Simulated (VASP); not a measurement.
Data:

```
VN
1.0
    0.00000     2.08515     2.08515
    2.08515     0.00000     2.08515
    2.08515     2.08515     0.00000
V N
1 1
Direct
  0.00000   0.00000   0.00000
  0.50000   0.50000   0.50000
```

Method: PBE GGA, VASP's PBE PAW potentials (set 64) (plane waves; VASP 6.6.1). Settings: 400 eV cut-off, 11×11×11 Γ-centred mesh, Gaussian smearing of 0.20 eV, potentials V_sv N.

At this cut-off the stress carries a Pulay error, which pulls relaxed volumes low.

Give the stress tensor in GPa (positive for a compressed cell).

```
-15.64    0.00    0.00
  0.00  -15.64    0.00
  0.00    0.00  -15.64
```
The pressure is its mean diagonal, -15.64 GPa.

The structure comes from a computed database's VN entry; how it stands against other phases isn't given here. The cell was not relaxed at this level. The run is not spin-polarised, so no magnetic state was tried. VASP warned that the highest band is occupied, so more bands are needed.
